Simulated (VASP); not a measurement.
# GeClF: constrained RPA: how the levels kept from screening move one pair's Coulomb integrals

GeClF, molecule in box, 3 atoms in the cell. PBE, constrained RPA for the effective Coulomb interaction; PAW potentials F_GW, Ge_d_GW, Cl_GW (PBE set).

Room added around the molecule (Å): 8; Target states: HOMO and LUMO; Empty bands asked for: 266; Cutoff of the response function (eV): 80.

## Input

INCAR.step1:
```
SYSTEM = GeClF
  ENCUT = 490
  PREC = Accurate
  ISMEAR = -1
  SIGMA = 0.02
  LASPH = .True.
  EDIFF = 1E-7
  GGA = PE
  ALGO = Normal
  NELM = 150
  LWAVE = .True.
  LCHARG = .False.
```

INCAR.step2, as INCAR.step1 but for:
```
- NELM = 150
+ NELM = 40
+ NELMIN = 12
+ NBANDS = 280
+ LOPTICS = .True.
```

INCAR.step3:
```
SYSTEM = GeClF
  ENCUT = 490
  PREC = Accurate
  ISMEAR = -1
  SIGMA = 0.02
  LASPH = .True.
  GGA = PE
  ALGO = CRPA
  NBANDS = 280
  ENCUTGW = 80
  PRECFOCK = Fast
  LOCALIZED_BASIS = BLOCH
  LWAVE = .False.
  LCHARG = .False.
  NTARGET_STATES = 14 15
```

INCAR.step4, as INCAR.step3 but for:
```
+ NCRPA_BANDS = 14 15
```

INCAR.step5 to INCAR.step6 change the same tag again: NCRPA_BANDS = 13 14 15 16, 12 13 14 15 16 17.

KPOINTS:
```
k-points
0
Gamma
  1 1 1
```

POSCAR:
```
GeClF
1.0
    9.4000000000      0.0000000000      0.0000000000
    0.0000000000     10.9400000000      0.0000000000
    0.0000000000      0.0000000000      8.6200000000
F Ge Cl
1 1 1
Direct
    0.5181914900      0.6342687300      0.5357598600
    0.4252978700      0.5078427800      0.4642401400
    0.5747021300      0.3657312700      0.5339965200
```

Commands (each step's output is kept before the next begins):
```
cat potpaw_PBE.64/F_GW/POTCAR potpaw_PBE.64/Ge_d_GW/POTCAR potpaw_PBE.64/Cl_GW/POTCAR > POTCAR
cp INCAR.step1 INCAR
mpirun -np 4 vasp_std > vasp.out
cp INCAR.step2 INCAR
mpirun -np 4 vasp_std > vasp.out
cp INCAR.step3 INCAR
mpirun -np 4 vasp_std > vasp.out
rm WFULL*.tmp
cp INCAR.step4 INCAR
mpirun -np 4 vasp_std > vasp.out
rm WFULL*.tmp
cp INCAR.step5 INCAR
mpirun -np 4 vasp_std > vasp.out
rm WFULL*.tmp
cp INCAR.step6 INCAR
mpirun -np 4 vasp_std > vasp.out
```

## Result

- Smallest screened Coulomb mean in the table (eV): 7.15
- Largest (eV): 7.28

The same integrals with different levels kept from screening:

| Transitions left out of the screening | Number of target states | Screened Coulomb mean (eV) | Screened exchange between states (eV) | Bare exchange between states (eV) |
|---|---|---|---|---|
| nothing | 2 | 7.15 | 0.32 | 0.75 |
| HOMO and LUMO (bands 14 to 15) | 2 | 7.16 | 0.45 | 0.75 |
| HOMO-1 to LUMO+1 (bands 13 to 16) | 2 | 7.19 | 0.46 | 0.75 |
| HOMO-2 to LUMO+2 (bands 12 to 17) | 2 | 7.28 | 0.46 | 0.75 |

Target levels:

| Band | Energy (eV) | Occupation |
|---|---|---|
| 14 | -6.94 | 1.00 |
| 15 | -3.18 | 0.00 |

VASP 6.6.1 took 98 s on 4 cores (AMD EPYC 9R45 (Zen 5)), a shared host.
